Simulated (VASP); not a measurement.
# YSb (Pm-3m) in VASP: notebook

The runs below take YSb through relaxation of cell and atoms, single point, with PBEsol.

Everything below comes from runs of VASP 6.6.1. Logs are shortened: lines on timing, memory, paths and dates and some standing lists are left out, and cuts for length are marked.

## 1. The cell of the first run

The structure is cubic, space group Pm-3m (No. 221). The conventional cell has a = 3.810 Å, b = 3.810 Å, c = 3.810 Å, α = 90.00°, β = 90.00°, γ = 90.00°. Within 4.3 Å of Y (site symmetry m-3m) lie 8 Sb at 3.30 Å and 6 Y at 3.81 Å. Sb (site symmetry m-3m) has 8 Y at 3.30 Å and 6 Sb at 3.81 Å within 4.3 Å.

## 2. Relaxation of cell and atoms, PBEsol, target pressure 45 GPa, at which the enthalpy is minimised

Input file INCAR:

```
  PREC = Accurate
  ENCUT = 500
  EDIFF = 1E-7
  ISMEAR = 0
  SIGMA = 0.1
  LREAL = F
  LASPH = T
  NELM = 120
  ALGO = Normal
  ISIF = 3
  LWAVE = F
  LCHARG = F
  GGA = PS
  IBRION = 2
  NSW = 80
  EDIFFG = -0.02
  PSTRESS = 450.0
  GGA_COMPAT = F
  NELMIN = 4
```

Input file KPOINTS:

```
Automatic mesh
0
Gamma
  5 5 5
```

Input file POSCAR:

```
YSb
1.0
    3.8100000000      0.0000000000      0.0000000000
    0.0000000000      3.8100000000      0.0000000000
    0.0000000000      0.0000000000      3.8100000000
Y Sb
1 1
Direct
    0.0000000000      0.0000000000      0.0000000000
    0.5000000000      0.5000000000      0.5000000000
```

Potentials or basis: VASP PAW PBE potentials, release 64 (Y_sv, Sb).

Command:

```bash
$ cat potpaw_PBE.64/Y_sv/POTCAR potpaw_PBE.64/Sb/POTCAR > POTCAR
$ mpirun -np 1 vasp_std > vasp.out
```

OUTCAR:

```text
PREC = Accurate
   ENCUT = 500
   EDIFF = 1E-7
   ISMEAR = 0
   LREAL = F
   LASPH = T
   NELM = 120
   ISIF = 3
   GGA = PS
   IBRION = 2
   NSW = 80
   EDIFFG = -0.02
   PSTRESS = 450.0
   NELMIN = 4

 ion  position               nearest neighbor table
   1  0.000  0.000  0.000-   2 3.30   2 3.30   2 3.30   2 3.30   2 3.30   2 3.30   2 3.30   2 3.30

   2  0.500  0.500  0.500-   1 3.30   1 3.30   1 3.30   1 3.30   1 3.30   1 3.30   1 3.30   1 3.30

  LATTYP: Found a simple cubic cell.
 ALAT       =     3.8100000000

  Lattice vectors:

 A1 = (   3.8100000000,   0.0000000000,   0.0000000000)
 A2 = (   0.0000000000,   3.8100000000,   0.0000000000)
 A3 = (   0.0000000000,   0.0000000000,   3.8100000000)

Analysis of symmetry for initial positions (statically):
=====================================================================
 Subroutine PRICEL returns:
 Original cell was already a primitive cell.

 Routine SETGRP: Setting up the symmetry group for a
 simple cubic supercell.

 Subroutine GETGRP returns: Found 48 space group operations
 (whereof 48 operations were pure point group operations)
 out of a pool of 48 trial point group operations.

The static configuration has the point symmetry O_h .

Analysis of symmetry for dynamics (positions and initial velocities):
=====================================================================
 Subroutine PRICEL returns:
 Original cell was already a primitive cell.

 Routine SETGRP: Setting up the symmetry group for a
 simple cubic supercell.

 Subroutine GETGRP returns: Found 48 space group operations
 (whereof 48 operations were pure point group operations)
 out of a pool of 48 trial point group operations.

The dynamic configuration has the point symmetry O_h .

 Subroutine INISYM returns: Found 48 space group operations
 (whereof 48 operations are pure point group operations),
 and found     1 'primitive' translations

----------------------------------------------------------------------------------------

                                     Primitive cell

  volume of cell :      55.3063

  direct lattice vectors                    reciprocal lattice vectors
     3.810000000  0.000000000  0.000000000     0.262467192  0.000000000  0.000000000
     0.000000000  3.810000000  0.000000000     0.000000000  0.262467192  0.000000000
     0.000000000  0.000000000  3.810000000     0.000000000  0.000000000  0.262467192

  length of vectors
     3.810000000  3.810000000  3.810000000     0.262467192  0.262467192  0.262467192

  position of ions in fractional coordinates (direct lattice)
     0.000000000  0.000000000  0.000000000
     0.500000000  0.500000000  0.500000000

  ion indices of the primitive-cell ions
   primitive index   ion index
                 1           1
                 2           2

----------------------------------------------------------------------------------------

 KPOINTS: Automatic mesh

Automatic generation of k-mesh.
 Grid dimensions read from file:
 generate k-points for:    5    5    5

 Generating k-lattice:

  Cartesian coordinates                     Fractional coordinates (reciprocal lattice)
     0.052493438  0.000000000  0.000000000     0.200000000  0.000000000  0.000000000
     0.000000000  0.052493438  0.000000000     0.000000000  0.200000000  0.000000000
     0.000000000  0.000000000  0.052493438     0.000000000  0.000000000  0.200000000

  Length of vectors
     0.052493438  0.052493438  0.052493438

  Shift w.r.t. Gamma in fractional coordinates (k-lattice)
     0.000000000  0.000000000  0.000000000

 Subroutine IBZKPT returns following result:
 ===========================================

 Found     10 irreducible k-points:

 Following reciprocal coordinates:
            Coordinates               Weight
  0.000000  0.000000  0.000000      1.000000
  0.200000  0.000000  0.000000      6.000000
  0.400000  0.000000  0.000000      6.000000
  0.200000  0.200000  0.000000     12.000000
  0.400000  0.200000  0.000000     24.000000
  0.400000  0.400000  0.000000     12.000000
  0.200000  0.200000  0.200000      8.000000
  0.400000  0.200000  0.200000     24.000000
  0.400000  0.400000  0.200000     24.000000
  0.400000  0.400000  0.400000      8.000000
   k-points           NKPTS =     10   k-points in BZ     NKDIM =     10   number of bands    NBANDS=     12
   number of dos      NEDOS =    301   number of ions     NIONS =      2
   total plane-waves  NPLWV =  21952
   dimension x,y,z NGX =    28 NGY =   28 NGZ =   28
   dimension x,y,z NGXF=    56 NGYF=   56 NGZF=   56
   ions per type =               1   1
   NGX,Y,Z   is equivalent  to a cutoff of  12.22, 12.22, 12.22 a.u.
   NGXF,Y,Z  is equivalent  to a cutoff of  24.44, 24.44, 24.44 a.u.
 SYSTEM =  unknown system
   PREC   = accura    normal or accurate (medium, high low for compatibility)
   ISTART =      0    job   : 0-new  1-cont  2-samecut
   ICHARG =      2    charge: 1-file 2-atom 10-const
   ISPIN  =      1    spin polarized calculation?
   LNONCOLLINEAR =      F non collinear calculations
   LSORBIT =      F    spin-orbit coupling
   LASPH  =      T    aspherical Exc in radial PAW
   ENCUT  =  500.0 eV  36.75 Ry    6.06 a.u.   6.95  6.95  6.95*2*pi/ulx,y,z
   NELM   =    120;   NELMIN=  4; NELMDL= -5     # of ELM steps
   EDIFF  = 0.1E-06   stopping-criterion for ELM
   LREAL  =      F    real-space projection
   EDIFFG = -.2E-01   stopping-criterion for IOM
   NSW    =     80    number of steps for IOM
   IBRION =      2    ionic relax: 0-MD 1-quasi-New 2-CG
   NFREE  =      1    steps in history (QN), initial steepest desc. (CG)
   ISIF   =      3    stress and relaxation
   ISYM   =      2    0-nonsym 1-usesym 2-fastsym
   POTIM  = 0.5000    time-step for ionic-motion
   TEBEG  =    0.0;   TEEND  =   0.0 temperature during run
   PSTRESS=  450.0 pullay stress
   NELECT =      16.0000    total number of electrons
   NUPDOWN=      -1.0000    fix difference up-down
   EMIN   =  10.00;   EMAX   =-10.00  energy-range for DOS
   EFERMI =   0.00;   METHOD = LEGACY
   ISMEAR =     0;   SIGMA  =   0.10  broadening in eV -4-tet -1-fermi 0-gaus
   EFERMI_NEDOS =   21; number of points for ismear=-14 and -15
   IALGO  =     38    algorithm
   IMIX   =      4    mixing-type and parameters
     AMIX     =   0.40;   BMIX     =  1.00
     AMIX_MAG =   1.60;   BMIX_MAG =  1.00
  volume/ion in A,a.u.               =      27.65       186.61
  Fermi-wavevector in a.u.,A,eV,Ry     =   1.082738  2.046077 15.950389  1.172321
  Thomas-Fermi vector in A             =   2.218786
   LORBIT       =      0    0 simple, 1 ext, 2 COOP (PROOUT), +10 PAW based schemes
   GGA     = PS    functional components
   LHFCALC =     F    Hartree Fock is set to
   AEXX    =    0.0000 exact exchange contribution
   IVDW    =     0    specifies the selected vdW correction
   LEPSILON=     F    determine dielectric tensor
   LRPA    =     F    only Hartree local field effects (RPA)
 conjugate gradient relaxation of ions
 non-spin polarized calculation
 Gauss-broadening in eV      SIGMA  =   0.10
  energy-cutoff  :      500.00
  volume of cell :       55.31
 maximum number of plane-waves:      1413
 NGX is ok and might be reduce to    28
   NGX = 13   NGY = 13   NGZ = 13

--------------------------------------- Ionic step        1  -------------------------------------------

 number of electron      15.9999996 magnetization

 Free energy of the ion-electron system (eV)
  ---------------------------------------------------
  ext. energy  EPLUGINS =         0.00000000
  ---------------------------------------------------
  free energy    TOTEN  =       -13.09828573 eV

  energy without entropy =      -13.08626135  energy(sigma->0) =      -13.09227354

------------------------ aborting loop because EDIFF is reached ----------------------------------------

  FORCE on cell =-STRESS in cart. coord.  units (eV):
  Direction    XX          YY          ZZ          XY          YZ          ZX
  --------------------------------------------------------------------------------------
  -------------------------------------------------------------------------------------
  Total       -1.0939857     -1.0939857     -1.0939857      0.0000000      0.0000000      0.0000000
  in kB      -31.6918287    -31.6918287    -31.6918287      0.0000000      0.0000000      0.0000000
  external PRESSURE =    -481.6918287 kB  Pullay stress =     450.0000000 kB
[... 23 lines left out ...]
  enthalpy is  TOTEN    =         2.4354838387 eV   P V=       15.5337695672

--------------------------------------- Ionic step        2  -------------------------------------------

 number of electron      16.0000000 magnetization

 E-fermi :  32.8553     XC(G=0): -18.4140

 val. band max:       32.8198839522   @ k =   0.4000   0.4000   0.2000
 cond. band min:      32.9850416242   @ k =   0.4000   0.4000   0.0000
 fundamental gap:      0.1651576720
 Fermi energy:        32.8552883139

 k-point     1 :       0.0000    0.0000    0.0000
  band No.  band energies     occupation
      1     -19.0339      2.00000
      2       7.1818      2.00000
      3       7.1818      2.00000
      4       7.1818      2.00000
      5      17.5339      2.00000
      6      24.0440      2.00000
      7      24.0440      2.00000
      8      40.6540      0.00000
      9      40.6540      0.00000
     10      40.6541      0.00000
     11      41.8344      0.00000
     12      45.6038      0.00000
[... 200 lines left out ...]
  FREE ENERGIE OF THE ION-ELECTRON SYSTEM (eV)
  ---------------------------------------------------
  free  energy   TOTEN  =       -12.6143478862 eV

  energy  without entropy=      -12.5971572416  energy(sigma->0) =      -12.60575256

  enthalpy is  TOTEN    =        -0.5062863263 eV   P V=       12.1080615599

[... ionic steps 4 to 17 ...]

--------------------------------------- Ionic step       18  -------------------------------------------

 number of electron      16.0000002 magnetization

------------------------ aborting loop because EDIFF is reached ----------------------------------------

  FORCE on cell =-STRESS in cart. coord.  units (eV):
  Direction    XX          YY          ZZ          XY          YZ          ZX
  --------------------------------------------------------------------------------------
  -------------------------------------------------------------------------------------
  Total       10.5436435     10.5436435     10.5436435      0.0000000     -0.0000000     -0.0000000
  in kB      448.1347420    448.1347420    448.1347420      0.0000000     -0.0000000     -0.0000000
  external PRESSURE =      -1.8652580 kB  Pullay stress =     450.0000000 kB
[... 61 lines left out ...]
  enthalpy is  TOTEN    =        -0.9659083084 eV   P V=       10.5867646125

--------------------------------------- Ionic step       20  -------------------------------------------

 number of electron      16.0000002 magnetization

 Free energy of the ion-electron system (eV)
  ---------------------------------------------------
  ext. energy  EPLUGINS =         0.00000000
  ---------------------------------------------------
  free energy    TOTEN  =       -11.55114970 eV

  energy without entropy =      -11.53670960  energy(sigma->0) =      -11.54392965

 E-fermi :   9.8122     XC(G=0): -11.9456

 val. band max:        9.5342873185   @ k =   0.4000   0.2000   0.0000
 cond. band min:       9.8199270029   @ k =   0.4000   0.2000   0.0000
 fundamental gap:      0.2856396844
 Fermi energy:         9.8122408403

 k-point     1 :       0.0000    0.0000    0.0000
  band No.  band energies     occupation
      1     -31.9556      2.00000
      2     -11.9256      2.00000
      3     -11.9256      2.00000
      4     -11.9256      2.00000
      5      -2.6609      2.00000
      6       8.3209      2.00000
      7       8.3209      2.00000
      8      11.0909      0.00000
      9      11.0909      0.00000
     10      11.0909      0.00000
     11      14.3034      0.00000
     12      14.3034      0.00000
[... 162 lines left out ...]
  FREE ENERGIE OF THE ION-ELECTRON SYSTEM (eV)
  ---------------------------------------------------
  free  energy   TOTEN  =       -11.5511496987 eV

  energy  without entropy=      -11.5367095996  energy(sigma->0) =      -11.54392965

  enthalpy is  TOTEN    =        -0.9659136683 eV   P V=       10.5852360304

 reached required accuracy - stopping structural energy minimisation
```

Wall time 2.4 min (1 thread of Intel Xeon 8481C, shared host); peak memory 0.21 GiB.

Results:

* Free energy: -11.5511 eV
* Relaxed volume: 18.84 Å³/atom
* Relaxed cell: a = 3.353 Å, b = 3.353 Å, c = 3.353 Å, α = 90.00°, β = 90.00°, γ = 90.00°
* Space group after relaxing (to 0.1 Å): Pm-3m (No. 221)
* Energy change on relaxing (the run minimises the enthalpy): +773.6 meV/atom
* Ionic steps: 20
* Pressure after relaxing: 44.9 GPa
* Band gap on the k mesh: zero (bands 8 and 9 overlap by 1.91 eV)

The path:
```tsv
step	energy change (eV)	largest force (eV/Å)	pressure (GPa)	volume (Å³)
1	0.0000	0.0000	-3.17	55.31
2	71.6004	0.0000	2064.68	11.88
3	0.4839	0.0000	20.54	43.11
4	0.7625	0.0000	27.31	41.24
5	1.6453	0.0000	47.02	37.35
6	1.5437	0.0000	44.79	37.70
7	1.5438	0.0000	44.79	37.70
8	1.5441	0.0000	44.80	37.70
9	1.5441	0.0000	44.80	37.70
10	1.5441	0.0000	44.80	37.70
11	1.5441	0.0000	44.80	37.70
12	1.5441	0.0000	44.80	37.70
13	1.5441	0.0000	44.80	37.70
14	1.5441	0.0000	44.80	37.70
15	1.5442	0.0000	44.80	37.70
16	1.5443	0.0000	44.80	37.70
17	1.5445	0.0000	44.81	37.70
18	1.5449	0.0000	44.81	37.70
19	1.5456	0.0000	44.83	37.69
20	1.5471	0.0000	44.86	37.69
```

Final structure:
```cif
data_structure
_symmetry_space_group_name_H-M 'P 1'
_symmetry_Int_Tables_number 1
_cell_length_a 3.3527
_cell_length_b 3.3527
_cell_length_c 3.3527
_cell_angle_alpha 90.000
_cell_angle_beta 90.000
_cell_angle_gamma 90.000
_cell_volume 37.69
loop_
_atom_site_label
_atom_site_type_symbol
_atom_site_fract_x
_atom_site_fract_y
_atom_site_fract_z
_atom_site_occupancy
Y1 Y 0.00000 0.00000 0.00000 1
Sb1 Sb 0.50000 0.50000 0.50000 1
```

Levels at points of the mesh, in eV from the Fermi level:
| k point | band 6 | band 7 | band 8 | band 9 | band 10 | band 11 |
| --- | --- | --- | --- | --- | --- | --- |
| (0.00, 0.00, 0.00) | -1.49 | -1.49 | 1.28 | 1.28 | 1.28 | 4.49 |

Caveat: the cell is relaxed towards a set pressure, so the run minimises the enthalpy, not the energy; the volume moved by over 15 % at a fixed basis, so the end points are rough; the PAW data sets were made with another functional, which shifts forces and pressure a little; spin-orbit coupling is left out, which moves the levels of the heavy elements.

## 3. Single point, PBEsol

This run uses another cell than the first one, of 18.83 Å³/atom.

Input file INCAR:

```
SYSTEM = YSb
PREC = Accurate ; ENCUT = 500
EDIFF = 1E-6 ; ISMEAR = 0
SIGMA = 0.1 ; LREAL = .FALSE.
LASPH = .TRUE. ; NELM = 120
ALGO = Normal ; ISIF = 2
LWAVE = .FALSE. ; LCHARG = .TRUE.
GGA = PS ; LELF = .TRUE.
LVHAR = .TRUE. ; NBANDS = 15
GGA_COMPAT = .FALSE.
```

Input file KPOINTS:

```
Automatic mesh
0
G
  5 5 5
  0 0 0
```

Input file POSCAR:

```
YSb
1.0
    3.3521281113      0.0000000000      0.0000000000
    0.0000000000      3.3521281113      0.0000000000
    0.0000000000      0.0000000000      3.3521281113
Y Sb
1 1
Direct
    0.0000000000      0.0000000000      0.0000000000
    0.5000000000      0.5000000000      0.5000000000
```

Potentials or basis: VASP PAW PBE potentials, release 64 (Y_sv, Sb).

Command:

```bash
$ cat potpaw_PBE.64/Y_sv/POTCAR potpaw_PBE.64/Sb/POTCAR > POTCAR
$ mpirun -np 1 vasp_std > vasp.out
```

Run time: 7 s. Hardware: 1 thread of Intel Xeon (Emerald Rapids), shared host; peak memory 0.14 GiB.

It converged, with:

```yaml
Free_energy: -11.5441 eV
Pressure: 45.0 GPa
Band_gap_on_the_k_mesh: zero (bands 8 and 9 overlap by 1.91 eV)
```

Levels at points of the mesh, in eV from the Fermi level:
```tsv
k point	band 5	band 6	band 7	band 8	band 9	band 10	band 11	band 12
(0.00, 0.00, 0.00)	-12.48	-1.49	-1.49	1.28	1.28	1.28	4.49	4.49
```

Caveat: the k points lie up to 0.37 Å⁻¹ apart, too coarse for converged energies and pressures of a metal; the PAW data sets were made with another functional, which shifts forces and pressure a little; spin-orbit coupling is left out, which moves the levels of the heavy elements.

## 4. Relaxation of cell and atoms, PBEsol, target pressure 30 GPa, at which the enthalpy is minimised

Input file INCAR:

```
PREC = Accurate ; ENCUT = 500
EDIFF = 1E-7 ; ISMEAR = 0
SIGMA = 0.1 ; LREAL = F
LASPH = T ; NELM = 120
ALGO = Normal ; ISIF = 3
LWAVE = F ; LCHARG = F
GGA = PS ; IBRION = 2
NSW = 80 ; EDIFFG = -0.02
PSTRESS = 300.0 ; GGA_COMPAT = F
NELMIN = 4
```

Input file KPOINTS:

```
Automatic mesh
0
Gamma
  5 5 5
```

Input file POSCAR:

```
YSb
1.0
    3.8100000000      0.0000000000      0.0000000000
    0.0000000000      3.8100000000      0.0000000000
    0.0000000000      0.0000000000      3.8100000000
Y Sb
1 1
Direct
    0.0000000000      0.0000000000      0.0000000000
    0.5000000000      0.5000000000      0.5000000000
```

Command:

```bash
$ cat potpaw_PBE.64/Y_sv/POTCAR potpaw_PBE.64/Sb/POTCAR > POTCAR
$ mpirun -np 1 vasp_std > vasp.out
```

Run time: 80 s. Hardware: 1 thread of Intel Xeon (Emerald Rapids), shared host; peak memory 0.19 GiB.

It converged, with:

```
Free energy                                                : -12.2137 eV
Relaxed volume                                             : 20.28 Å³/atom
Relaxed cell                                               : a = 3.436 Å, b = 3.436 Å, c = 3.436 Å, α = 90.00°, β = 90.00°, γ = 90.00°
Space group after relaxing (to 0.1 Å)                      : Pm-3m (No. 221)
Energy change on relaxing (the run minimises the enthalpy) : +442.3 meV/atom
Ionic steps                                                : 5
Pressure after relaxing                                    : 30.1 GPa
Band gap on the k mesh                                     : zero (bands 8 and 9 overlap by 1.50 eV)
```

Step by step:
| step | energy change (eV) | largest force (eV/Å) | pressure (GPa) | volume (Å³) |
| --- | --- | --- | --- | --- |
| 1 | 0.0000 | 0.0000 | -3.17 | 55.31 |
| 2 | 17.4504 | 0.0000 | 385.74 | 20.97 |
| 3 | 0.4789 | 0.0000 | 20.42 | 43.15 |
| 4 | 0.6839 | 0.0000 | 25.46 | 41.71 |
| 5 | 0.8846 | 0.0000 | 30.11 | 40.55 |

Final structure:
```
CELL_PARAMETERS angstrom
3.43567 0.00000 0.00000
0.00000 3.43567 0.00000
0.00000 0.00000 3.43567
ATOMIC_POSITIONS crystal
Y 0.00000 0.00000 0.00000
Sb 0.50000 0.50000 0.50000
```

Levels at points of the mesh, in eV from the Fermi level:
```csv
k point,band 4,band 5,band 6,band 7,band 8,band 9,band 10,band 11,band 12
"(0.00, 0.00, 0.00)",-22.00,-12.14,-1.35,-1.35,0.98,0.98,0.98,4.15,4.15
```

Caveat: the cell is relaxed towards a set pressure, so the run minimises the enthalpy, not the energy; the volume moved by over 15 % at a fixed basis, so the end points are rough; the PAW data sets were made with another functional, which shifts forces and pressure a little; spin-orbit coupling is left out, which moves the levels of the heavy elements.

(Continued in part 2 of 2.)

The gap in the log of VASP goes by the Fermi energy; the results here count the filled bands.